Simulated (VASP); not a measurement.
Output of a VASP run:

### OUTCAR
```
 ion  position               nearest neighbor table
   1  0.250  0.250  0.250-   3 2.95   3 2.95   3 2.95   3 2.95   2 3.41   2 3.41   2 3.41   2 3.41
                             2 3.41   2 3.41
   2  0.750  0.750  0.750-   3 2.95   3 2.95   3 2.95   3 2.95   1 3.41   1 3.41   1 3.41   1 3.41
                             1 3.41   1 3.41
   3  0.000  0.000  0.000-   2 2.95   2 2.95   2 2.95   1 2.95   2 2.95   1 2.95   1 2.95   1 2.95
  LATTYP: Found a face centered cubic cell.
 ALAT       =     6.8107507480
 Subroutine PRICEL returns:
 Original cell was already a primitive cell.
 Subroutine GETGRP returns: Found 48 space group operations
The static configuration has the point symmetry O_h .
The dynamic configuration has the point symmetry O_h .
 Subroutine INISYM returns: Found 48 space group operations
 Subroutine IBZKPT returns following result:
 Found     29 irreducible k-points:

 Following reciprocal coordinates:
            Coordinates               Weight
  0.000000  0.000000  0.000000      1.000000
  0.125000  0.000000  0.000000      8.000000
  0.250000  0.000000  0.000000      8.000000
  0.375000  0.000000  0.000000      8.000000
  0.500000  0.000000  0.000000      4.000000
  0.125000  0.125000  0.000000      6.000000
  0.250000  0.125000  0.000000     24.000000
  0.375000  0.125000  0.000000     24.000000
  0.500000  0.125000  0.000000     24.000000
 -0.375000  0.125000  0.000000     24.000000
 -0.250000  0.125000  0.000000     24.000000
 -0.125000  0.125000  0.000000     12.000000
  0.250000  0.250000  0.000000      6.000000
  0.375000  0.250000  0.000000     24.000000
  0.500000  0.250000  0.000000     24.000000
 -0.375000  0.250000  0.000000     24.000000
 -0.250000  0.250000  0.000000     12.000000
  0.375000  0.375000  0.000000      6.000000
  0.500000  0.375000  0.000000     24.000000
 -0.375000  0.375000  0.000000     12.000000
  0.500000  0.500000  0.000000      3.000000
  0.375000  0.250000  0.125000     24.000000
  0.500000  0.250000  0.125000     48.000000
 -0.375000  0.250000  0.125000     24.000000
  0.500000  0.375000  0.125000     24.000000
 -0.375000  0.375000  0.125000     48.000000
 -0.250000  0.375000  0.125000     24.000000
 -0.375000  0.500000  0.125000     12.000000
 -0.250000  0.500000  0.250000      6.000000
   k-points           NKPTS =     29   k-points in BZ     NKDIM =     29   number of bands    NBANDS=     13
   number of dos      NEDOS =    301   number of ions     NIONS =      3
   total plane-waves  NPLWV =  46656
   dimension x,y,z NGX =    36 NGY =   36 NGZ =   36
   dimension x,y,z NGXF=    72 NGYF=   72 NGZF=   72
   ions per type =               2   1
   PREC   = accura    normal or accurate (medium, high low for compatibility)
   ISTART =      0    job   : 0-new  1-cont  2-samecut
   ICHARG =      2    charge: 1-file 2-atom 10-const
   ISPIN  =      1    spin polarized calculation?
   LNONCOLLINEAR =      F non collinear calculations
   LSORBIT =      F    spin-orbit coupling
   INIWAV =      1    electr: 0-lowe 1-rand  2-diag
   ENCUT  =  500.0 eV  36.75 Ry    6.06 a.u.   8.78  8.78  8.78*2*pi/ulx,y,z
   NELM   =    100;   NELMIN=  2; NELMDL= -5     # of ELM steps
   EDIFF  = 0.1E-05   stopping-criterion for ELM
   LREAL  =      F    real-space projection
   NLSPLINE    = F    spline interpolate recip. space projectors
   LMAXMIX     =    4 max onsite mixed and CHGCAR
   VOSKOWN=      0    Vosko Wilk Nusair interpolation
   EDIFFG = -.2E-01   stopping-criterion for IOM
   NSW    =     40    number of steps for IOM
   NBLOCK =      1;   KBLOCK =     40    inner block; outer block
   IBRION =      2    ionic relax: 0-MD 1-quasi-New 2-CG
   NFREE  =      1    steps in history (QN), initial steepest desc. (CG)
   ISIF   =      3    stress and relaxation
   ISYM   =      2    0-nonsym 1-usesym 2-fastsym
   TEIN   =    0.0    initial temperature
   TEBEG  =    0.0;   TEEND  =   0.0 temperature during run
   SMASS  =  -3.00    Nose mass-parameter (am)
   PSTRESS=    0.0 pullay stress
   NELECT =      18.0000    total number of electrons
...
```

### OSZICAR
```
       N       E                     dE             d eps       ncg     rms          rms(c)
DAV:   1     0.853054756085E+02    0.85305E+02   -0.84722E+03   754   0.140E+03
DAV:   2    -0.118286503305E+01   -0.86488E+02   -0.84946E+02   774   0.303E+02
DAV:   3    -0.755788881092E+01   -0.63750E+01   -0.62899E+01   974   0.830E+01
DAV:   4    -0.771984964611E+01   -0.16196E+00   -0.16195E+00   909   0.143E+01
DAV:   5    -0.772598241684E+01   -0.61328E-02   -0.61327E-02  1061   0.250E+00    0.319E+00
DAV:   6    -0.748892822371E+01    0.23705E+00   -0.27418E-01   914   0.231E+00    0.179E+00
DAV:   7    -0.742693889022E+01    0.61989E-01   -0.21843E-01   929   0.312E+00    0.473E-01
DAV:   8    -0.742836256812E+01   -0.14237E-02   -0.15316E-02   889   0.169E+00    0.164E-01
DAV:   9    -0.742857435871E+01   -0.21179E-03   -0.12855E-03   904   0.497E-01    0.331E-02
DAV:  10    -0.742857550018E+01   -0.11415E-05   -0.10805E-04   868   0.747E-02    0.145E-02
DAV:  11    -0.742859056331E+01   -0.15063E-04   -0.45408E-05   817   0.622E-02    0.943E-03
DAV:  12    -0.742859062263E+01   -0.59318E-07   -0.89563E-07   747   0.126E-02
   1 F= -.74285906E+01 E0= -.74287772E+01  d E =-.742859E+01
```

OUTCAR:
```
------------------------ aborting loop because EDIFF is reached ----------------------------------------
  FORCE on cell =-STRESS in cart. coord.  units (eV):
  Direction    XX          YY          ZZ          XY          YZ          ZX
  --------------------------------------------------------------------------------------
  Total       -0.0041775     -0.0041775     -0.0041775     -0.0000000      0.0000000      0.0000000
  in kB       -0.0847426     -0.0847426     -0.0847426     -0.0000000      0.0000000      0.0000000
  external PRESSURE =      -0.0847426 kB  Pullay stress =       0.0000000 kB
  volume of cell :       78.98
      direct lattice vectors                 reciprocal lattice vectors
     0.000000000  3.405375374  3.405375374    -0.146826692  0.146826692  0.146826692
     3.405375374  0.000000000  3.405375374     0.146826692 -0.146826692  0.146826692
     3.405375374  3.405375374  0.000000000     0.146826692  0.146826692 -0.146826692
  FREE ENERGIE OF THE ION-ELECTRON SYSTEM (eV)
  ---------------------------------------------------
  free  energy   TOTEN  =        -7.4285906226 eV

  energy  without entropy=       -7.4291503964  energy(sigma->0) =       -7.42877721

 reached required accuracy - stopping structural energy minimisation
```
(Selected blocks of OUTCAR.)

### POSCAR
```
Mg2Sn
1
   -0.0000000000     3.4053753740     3.4053753740
    3.4053753740     0.0000000000     3.4053753740
    3.4053753740     3.4053753740     0.0000000000
Mg Sn
2 1
Direct
  0.2500000000   0.2500000000   0.2500000000
  0.7500000000   0.7500000000   0.7500000000
  0.0000000000   1.0000000000   1.0000000000
```

Write an INCAR and KPOINTS that could have produced this output.

One answer among several that fit: the input of the run itself, PBE GGA, plane waves, VASP's PBE PAW potentials (set 64).

INCAR:
```
# general
SYSTEM =Mg2Sn
PREC   =Accurate
ENCUT  =500   # plane-wave cut-off (eV)
LREAL  =.False.   # projection in real space or not
LASPH  =.True.   # aspherical one-centre terms

# electronic loop
EDIFF  =1E-6
NELM   =100
ALGO   =Normal
LMAXMIX=4   # l cut-off of mixed one-centre charges

# smearing
ISMEAR =1
SIGMA  =0.1   # width (eV)

# functional
GGA    =PE   # PBE

# ions
IBRION =2   # conjugate gradients
NSW    =40
ISIF   =3   # ions, shape and volume
EDIFFG =-0.02

# output
LWAVE  =.False.
LCHARG =.False.
```

**KPOINTS**
```
Automatic mesh
0
G
 8 8 8
0 0 0
```

POTCAR, in this order: Mg Sn_d (PBE.64 set). Program: vasp_std.

The compound is Mg2Sn in the antifluorite structure. It was relaxed first.
